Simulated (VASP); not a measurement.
A cell of FePt (L1_0) near equilibrium:

```yaml
crystal:
  lattice:
    - [2.72794, 0.00000, 0.00000]
    - [0.00000, 2.72794, 0.00000]
    - [0.00000, 0.00000, 3.75704]
  atoms:
    - { symbol: Fe, position: [0.00000, 0.00000, 0.00000], spin: 2.9 }
    - { symbol: Pt, position: [0.50000, 0.50000, 0.50000], spin: 0.3 }
```

Method: PBE GGA, VASP's PBE PAW potentials (set 64) (plane waves; VASP).

```tsv
run	ΔE (meV/atom)	σxx	σyy	σzz	largest shear component, with its sign (GPa)	largest force (eV/Å)	moment (μB)
as it is	0.0	0.39	0.39	0.12	0.00	0.000	3.30
after one change	20.8	1.36	1.36	1.13	0.00	0.835	3.29
```
Stress is in GPa, positive when the cell is compressed.

### Question
Name the change that produced these shifts.
(A) biaxial strain of +3.0 % in the xz plane
(B) atom 1 (Fe) moved by 0.100 Å along z
(C) uniaxial strain of +1.0 % along z
(D) biaxial strain of -1.0 % in the yz plane

### Answer
B, atom 1 (Fe) moved by 0.100 Å along z

The compound is FePt in the L1_0 structure. The spin order is the one that the start imposed; others were not tried in this run.
